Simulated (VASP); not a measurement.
Calculation: PBE GGA, VASP's PBE PAW potentials (set 64) (plane waves; VASP).

A VASP calculation is set up with these files.

### INCAR
```
! general
SYSTEM   =  Ir(211) slab
PREC     =  Normal
ENCUT    =  400
LREAL    =  .FALSE.   ! projection in real space or not
LASPH    =  .TRUE.

! electronic loop
EDIFF    =  1E-5
NELM     =  100   ! most electronic steps
NELMIN   =  4
ALGO     =  Normal   ! blocked Davidson
LMAXMIX  =  6   ! l cut-off of mixed one-centre charges

! smearing
ISMEAR   =  1   ! Methfessel-Paxton
SIGMA    =  0.1

! functional
GGA      =  PE   ! PBE

! ions
IBRION   =  2
NSW      =  50
ISIF     =  2
EDIFFG   =  -0.03

! output
LWAVE    =  .TRUE.
LCHARG   =  .FALSE.

! other
LDIPOL   =  .TRUE.
IDIPOL   =  3
DIPOL    =  0.5 0.5 0.5
```

File POSCAR:
```
Ir(211) slab
1
    6.7062055788     0.0000000000     0.0000000000
    0.0000000000     2.7377969646    -0.0000000000
   -0.0000000000    -0.0000000000    24.6083420065
Ir
12
Direct
  0.6666670000   0.2500000000   0.3233590000
  1.0000000000   0.7500000000   0.3554760000
  0.3333330000   0.2500000000   0.3875920000
  0.6666670000   0.7500000000   0.4197090000
  1.0000000000   0.2500000000   0.4518250000
  0.3333330000   0.7500000000   0.4839420000
  0.6666670000   0.2500000000   0.5160580000
  0.0000000000   0.7500000000   0.5481750000
  0.3333330000   0.2500000000   0.5802910000
  0.6666670000   0.7500000000   0.6124080000
  0.0000000000   0.2500000000   0.6445240000
  0.3333330000   0.7500000000   0.6766410000
```

KPOINTS:
```
Regular mesh
0
G
  4 10 1
0 0 0
```

POTCAR, in this order: Ir (PBE.64 set). Program: vasp_std.

The run wrote:

**OUTCAR**
```
 ion  position               nearest neighbor table
   1  0.667  0.250  0.323-   2 2.74   2 2.74   3 2.74   4 2.74   4 2.74
   2  0.000  0.750  0.355-   5 2.74   5 2.74   3 2.74   3 2.74   4 2.74   1 2.74   1 2.74
   3  0.333  0.250  0.388-   2 2.74   2 2.74   5 2.74   1 2.74   4 2.74   4 2.74   6 2.74   6 2.74
  LATTYP: Found a simple orthorhombic cell.
 ALAT       =     2.7377969646
 B/A-ratio  =     2.4494897414
 C/A-ratio  =     8.9883736174
 Subroutine PRICEL returns:
 Original cell was already a primitive cell.
 Subroutine GETGRP returns: Found  4 space group operations
The static configuration has the point symmetry S_2 .
 The point group associated with its full space group is C_2h.
The dynamic configuration has the point symmetry S_2 .
 Subroutine INISYM returns: Found  4 space group operations
 Subroutine IBZKPT returns following result:
 Found     18 irreducible k-points:

 Following reciprocal coordinates:
            Coordinates               Weight
  0.000000  0.000000  0.000000      1.000000
  0.250000  0.000000  0.000000      2.000000
  0.500000  0.000000  0.000000      1.000000
  0.000000  0.100000  0.000000      2.000000
  0.250000  0.100000  0.000000      4.000000
  0.500000  0.100000  0.000000      2.000000
  0.000000  0.200000  0.000000      2.000000
  0.250000  0.200000  0.000000      4.000000
  0.500000  0.200000  0.000000      2.000000
  0.000000  0.300000  0.000000      2.000000
  0.250000  0.300000  0.000000      4.000000
  0.500000  0.300000  0.000000      2.000000
  0.000000  0.400000  0.000000      2.000000
  0.250000  0.400000  0.000000      4.000000
  0.500000  0.400000  0.000000      2.000000
  0.000000  0.500000  0.000000      1.000000
  0.250000  0.500000  0.000000      2.000000
  0.500000  0.500000  0.000000      1.000000
   k-points           NKPTS =     18   k-points in BZ     NKDIM =     18   number of bands    NBANDS=     64
   number of dos      NEDOS =    301   number of ions     NIONS =     12
   total plane-waves  NPLWV =  60480
   dimension x,y,z NGX =    36 NGY =   14 NGZ =  120
   dimension x,y,z NGXF=    72 NGYF=   28 NGZF=  240
   ions per type =              12
   PREC   = normal    normal or accurate (medium, high low for compatibility)
   ISTART =      0    job   : 0-new  1-cont  2-samecut
   ICHARG =      2    charge: 1-file 2-atom 10-const
   ISPIN  =      1    spin polarized calculation?
   LNONCOLLINEAR =      F non collinear calculations
   LSORBIT =      F    spin-orbit coupling
   INIWAV =      1    electr: 0-lowe 1-rand  2-diag
   ENCUT  =  400.0 eV  29.40 Ry    5.42 a.u.  10.94  4.46 40.13*2*pi/ulx,y,z
   NELM   =    100;   NELMIN=  4; NELMDL= -5     # of ELM steps
   EDIFF  = 0.1E-04   stopping-criterion for ELM
   LREAL  =      F    real-space projection
   NLSPLINE    = F    spline interpolate recip. space projectors
   LMAXMIX     =    6 max onsite mixed and CHGCAR
   VOSKOWN=      0    Vosko Wilk Nusair interpolation
   EDIFFG = -.3E-01   stopping-criterion for IOM
   NSW    =     50    number of steps for IOM
   NBLOCK =      1;   KBLOCK =     50    inner block; outer block
   IBRION =      2    ionic relax: 0-MD 1-quasi-New 2-CG
   NFREE  =      1    steps in history (QN), initial steepest desc. (CG)
   ISIF   =      2    stress and relaxation
   ISYM   =      2    0-nonsym 1-usesym 2-fastsym
   TEIN   =    0.0    initial temperature
   TEBEG  =    0.0;   TEEND  =   0.0 temperature during run
   SMASS  =  -3.00    Nose mass-parameter (am)
   PSTRESS=    0.0 pullay stress
   NELECT =     108.0000    total number of electrons
   EFERMI =   0.00;   METHOD = LEGACY
   ISMEAR =     1;   SIGMA  =   0.10  broadening in eV -4-tet -1-fermi 0-gaus
   IALGO  =     38    algorithm
   LDIAG  =      T    sub-space diagonalisation (order eigenvalues)
   IMIX   =      4    mixing-type and parameters
...
```

File OSZICAR:
```
...
DAV:  10    -0.100058166429E+03    0.12641E-04   -0.27909E-05  1640   0.434E-02    0.685E-03
DAV:  11    -0.100058167524E+03   -0.10945E-05   -0.17106E-05  1408   0.200E-02
   6 F= -.10005817E+03 E0= -.10005529E+03  d E =-.199112E-01
       N       E                     dE             d eps       ncg     rms          rms(c)
DAV:   1    -0.100058137298E+03    0.29131E-04   -0.11095E+00  2304   0.343E+00    0.161E-01
DAV:   2    -0.100060697136E+03   -0.25598E-02   -0.21935E-02  3696   0.904E-01    0.316E-01
DAV:   3    -0.100059734544E+03    0.96259E-03   -0.46079E-03  3816   0.537E-01    0.145E-01
DAV:   4    -0.100059619310E+03    0.11523E-03   -0.46037E-04  3832   0.152E-01    0.106E-01
DAV:   5    -0.100059606511E+03    0.12799E-04   -0.33178E-04  3872   0.146E-01    0.102E-01
DAV:   6    -0.100059570602E+03    0.35909E-04   -0.60286E-04  3848   0.170E-01    0.687E-02
DAV:   7    -0.100059508644E+03    0.61958E-04   -0.30903E-04  3920   0.145E-01    0.245E-02
DAV:   8    -0.100059506910E+03    0.17344E-05   -0.37628E-05  1864   0.495E-02
   7 F= -.10005951E+03 E0= -.10005655E+03  d E =-.212506E-01
       N       E                     dE             d eps       ncg     rms          rms(c)
DAV:   1    -0.100060256196E+03   -0.74755E-03   -0.23984E+00  2304   0.506E+00    0.231E-01
DAV:   2    -0.100065518071E+03   -0.52619E-02   -0.47901E-02  3608   0.128E+00    0.440E-01
DAV:   3    -0.100063878989E+03    0.16391E-02   -0.79474E-03  3808   0.698E-01    0.235E-01
DAV:   4    -0.100063709020E+03    0.16997E-03   -0.11151E-03  3888   0.256E-01    0.172E-01
DAV:   5    -0.100063725353E+03   -0.16333E-04   -0.93895E-04  4096   0.228E-01    0.196E-01
DAV:   6    -0.100063555235E+03    0.17012E-03   -0.13959E-03  3968   0.263E-01    0.995E-02
DAV:   7    -0.100063438322E+03    0.11691E-03   -0.66765E-04  4024   0.213E-01    0.295E-02
DAV:   8    -0.100063433783E+03    0.45383E-05   -0.45782E-05  2088   0.576E-02
   8 F= -.10006343E+03 E0= -.10006036E+03  d E =-.392687E-02
       N       E                     dE             d eps       ncg     rms          rms(c)
DAV:   1    -0.100063441288E+03   -0.29663E-05   -0.33853E-02  2320   0.601E-01    0.282E-02
DAV:   2    -0.100063516096E+03   -0.74808E-04   -0.67719E-04  3576   0.147E-01    0.476E-02
DAV:   3    -0.100063497264E+03    0.18832E-04   -0.10793E-04  2752   0.841E-02    0.244E-02
DAV:   4    -0.100063494355E+03    0.29087E-05   -0.12181E-05  1504   0.333E-02
   9 F= -.10006349E+03 E0= -.10006041E+03  d E =-.398745E-02
       N       E                     dE             d eps       ncg     rms          rms(c)
DAV:   1    -0.100063868538E+03   -0.37127E-03   -0.10992E+00  2304   0.343E+00    0.124E-01
DAV:   2    -0.100065552655E+03   -0.16841E-02   -0.17229E-02  3488   0.726E-01    0.137E-01
DAV:   3    -0.100065427236E+03    0.12542E-03   -0.10540E-03  3976   0.230E-01    0.116E-01
DAV:   4    -0.100065364779E+03    0.62457E-04   -0.44426E-04  3968   0.152E-01    0.899E-02
DAV:   5    -0.100065377401E+03   -0.12621E-04   -0.66089E-04  4176   0.184E-01    0.118E-01
DAV:   6    -0.100065221635E+03    0.15577E-03   -0.58397E-04  3912   0.161E-01    0.266E-02
DAV:   7    -0.100065220455E+03    0.11806E-05   -0.83769E-05  3032   0.706E-02
  10 F= -.10006522E+03 E0= -.10006209E+03  d E =-.172610E-02
       N       E                     dE             d eps       ncg     rms          rms(c)
DAV:   1    -0.100065160724E+03    0.60911E-04   -0.15790E-01  2312   0.130E+00    0.460E-02
DAV:   2    -0.100065409143E+03   -0.24842E-03   -0.25349E-03  3488   0.276E-01    0.479E-02
DAV:   3    -0.100065391161E+03    0.17982E-04   -0.12028E-04  3160   0.765E-02    0.374E-02
DAV:   4    -0.100065384871E+03    0.62901E-05   -0.33515E-05  1864   0.482E-02
  11 F= -.10006538E+03 E0= -.10006222E+03  d E =-.189052E-02
       N       E                     dE             d eps       ncg     rms          rms(c)
DAV:   1    -0.100065352900E+03    0.38261E-04   -0.23158E-02  2320   0.504E-01    0.358E-02
DAV:   2    -0.100065480138E+03   -0.12724E-03   -0.72655E-04  3832   0.182E-01    0.994E-02
DAV:   3    -0.100065364535E+03    0.11560E-03   -0.36971E-04  3656   0.162E-01    0.279E-02
DAV:   4    -0.100065359904E+03    0.46313E-05   -0.27826E-05  1736   0.410E-02
  12 F= -.10006536E+03 E0= -.10006219E+03  d E =-.186555E-02
       N       E                     dE             d eps       ncg     rms          rms(c)
DAV:   1    -0.100065308812E+03    0.55723E-04   -0.56612E-01  2304   0.246E+00    0.941E-02
DAV:   2    -0.100066509852E+03   -0.12010E-02   -0.96522E-03  3640   0.581E-01    0.237E-01
DAV:   3    -0.100066011013E+03    0.49884E-03   -0.17127E-03  3568   0.353E-01    0.767E-02
DAV:   4    -0.100065971555E+03    0.39459E-04   -0.18532E-04  3608   0.940E-02    0.752E-02
DAV:   5    -0.100065952814E+03    0.18741E-04   -0.14210E-04  3408   0.916E-02    0.682E-02
DAV:   6    -0.100065902612E+03    0.50201E-04   -0.27161E-04  3600   0.937E-02    0.354E-02
DAV:   7    -0.100065891767E+03    0.10846E-04   -0.55497E-05  2336   0.644E-02    0.175E-02
DAV:   8    -0.100065889546E+03    0.22205E-05   -0.14053E-05  1368   0.314E-02
  13 F= -.10006589E+03 E0= -.10006270E+03  d E =-.529642E-03
       N       E                     dE             d eps       ncg     rms          rms(c)
DAV:   1    -0.100065862541E+03    0.29226E-04   -0.24599E-02  2320   0.512E-01    0.205E-02
DAV:   2    -0.100065913802E+03   -0.51261E-04   -0.41741E-04  3584   0.122E-01    0.469E-02
DAV:   3    -0.100065895869E+03    0.17933E-04   -0.60883E-05  2216   0.707E-02    0.161E-02
DAV:   4    -0.100065894635E+03    0.12344E-05   -0.74883E-06  1320   0.240E-02
  14 F= -.10006589E+03 E0= -.10006270E+03  d E =-.534731E-03
       N       E                     dE             d eps       ncg     rms          rms(c)
DAV:   1    -0.100065914736E+03   -0.18867E-04   -0.34810E-01  2304   0.189E+00    0.625E-02
DAV:   2    -0.100066431498E+03   -0.51676E-03   -0.51208E-03  3416   0.369E-01    0.914E-02
DAV:   3    -0.100066379924E+03    0.51574E-04   -0.36239E-04  3712   0.159E-01    0.577E-02
DAV:   4    -0.100066347541E+03    0.32382E-04   -0.82824E-05  2464   0.689E-02    0.445E-02
DAV:   5    -0.100066335572E+03    0.11969E-04   -0.16205E-04  3576   0.852E-02    0.438E-02
DAV:   6    -0.100066311641E+03    0.23931E-04   -0.12451E-04  3392   0.829E-02    0.136E-02
DAV:   7    -0.100066310043E+03    0.15982E-05   -0.10977E-05  1392   0.301E-02
  15 F= -.10006631E+03 E0= -.10006309E+03  d E =-.415408E-03
       N       E                     dE             d eps       ncg     rms          rms(c)
DAV:   1    -0.100066272090E+03    0.39551E-04   -0.70201E-02  2304   0.846E-01    0.278E-02
DAV:   2    -0.100066375066E+03   -0.10298E-03   -0.10474E-03  3392   0.164E-01    0.290E-02
DAV:   3    -0.100066368514E+03    0.65515E-05   -0.27672E-05  1912   0.420E-02    0.213E-02
DAV:   4    -0.100066365517E+03    0.29972E-05   -0.95501E-06  1424   0.300E-02
  16 F= -.10006637E+03 E0= -.10006314E+03  d E =-.470882E-03
       N       E                     dE             d eps       ncg     rms          rms(c)
DAV:   1    -0.100066167988E+03    0.20053E-03   -0.40564E-01  2304   0.206E+00    0.629E-02
DAV:   2    -0.100066781066E+03   -0.61308E-03   -0.60949E-03  3432   0.405E-01    0.824E-02
DAV:   3    -0.100066747824E+03    0.33242E-04   -0.23894E-04  3496   0.107E-01    0.681E-02
DAV:   4    -0.100066730678E+03    0.17146E-04   -0.46827E-05  1976   0.570E-02    0.557E-02
DAV:   5    -0.100066721566E+03    0.91125E-05   -0.18513E-04  3688   0.879E-02    0.647E-02
DAV:   6    -0.100066682598E+03    0.38968E-04   -0.19093E-04  3688   0.974E-02    0.118E-02
DAV:   7    -0.100066681200E+03    0.13981E-05   -0.13427E-05  1416   0.350E-02
  17 F= -.10006668E+03 E0= -.10006346E+03  d E =-.315683E-03
```

OUTCAR:
```
------------------------ aborting loop because EDIFF is reached ----------------------------------------
  FORCE on cell =-STRESS in cart. coord.  units (eV):
  Direction    XX          YY          ZZ          XY          YZ          ZX
  --------------------------------------------------------------------------------------
  Total       -6.8826537     -9.2563534     -0.0607908      0.0000000      0.0000000     -0.0893970
  in kB      -24.4065306    -32.8238905     -0.2155699      0.0000000      0.0000000     -0.3170100
  external PRESSURE =     -19.1486637 kB  Pullay stress =       0.0000000 kB
  volume of cell :      451.81
      direct lattice vectors                 reciprocal lattice vectors
     6.706205579  0.000000000  0.000000000     0.149115620  0.000000000  0.000000000
     0.000000000  2.737796965  0.000000000     0.000000000  0.365257180  0.000000000
     0.000000000  0.000000000 24.608342006     0.000000000  0.000000000  0.040636626
 POSITION                                       TOTAL-FORCE (eV/Angst)
 -----------------------------------------------------------------------------------
      4.55095      0.68445      8.12322         0.000921     -0.000000      0.003415
      0.00524      2.05335      8.82459         0.010209     -0.000000     -0.011140
      2.22398      0.68445      9.44197         0.002293     -0.000000      0.010740
      4.45117      2.05335     10.37554        -0.004085     -0.000000     -0.002661
      0.02292      0.68445     11.15114        -0.003416     -0.000000      0.018270
      2.24700      2.05335     11.89177        -0.009772      0.000000      0.010395
      4.45921      0.68445     12.71657         0.009772     -0.000000     -0.010395
      6.68328      2.05335     13.45721         0.003416     -0.000000     -0.018270
      2.25503      0.68445     14.23281         0.004085     -0.000000      0.002661
      4.48222      2.05335     15.16637        -0.002293     -0.000000     -0.010740
      6.70097      0.68445     15.78375        -0.010209     -0.000000      0.011140
      2.15526      2.05335     16.48512        -0.000921     -0.000000     -0.003415
 -----------------------------------------------------------------------------------
    total drift:                                0.000000      0.000000     -0.000000
  FREE ENERGIE OF THE ION-ELECTRON SYSTEM (eV)
  ---------------------------------------------------
  free  energy   TOTEN  =      -100.0666811998 eV

  energy  without entropy=     -100.0570046626  energy(sigma->0) =     -100.06345569

 reached required accuracy - stopping structural energy minimisation
```
(Selected blocks of OUTCAR.)

**CONTCAR**
```
Ir(211) slab
   1.00000000000000
     6.7062055787999997    0.0000000000000000    0.0000000000000000
     0.0000000000000000    2.7377969646000002    0.0000000000000000
     0.0000000000000000    0.0000000000000000   24.6083420064999991
  Ir
    12
Direct
     0.6786174578649226    0.2500000000000000    0.3301004121330087
     0.0007807104304214    0.7500000000000000    0.3586016505940369
     0.3316304457632294    0.2500000000000000    0.3836899188990308
     0.6637392622324064    0.7500000000000000    0.4216267945087648
     0.0034180189007313    0.2500000000000000    0.4531445312293139
     0.3350627932066030    0.7500000000000000    0.4832413367240654
     0.6649372067933972    0.2500000000000000    0.5167586632759347
     0.9965819810992688    0.7500000000000000    0.5468554687706861
     0.3362607377675936    0.2500000000000000    0.5783732054912349
     0.6683695542367709    0.7500000000000000    0.6163100811009695
     0.9992192895695786    0.2500000000000000    0.6413983494059633
     0.3213825421350773    0.7500000000000000    0.6698995878669983
```

The cell is a thin slab with vacuum, built from Ir (fcc): (211) face.
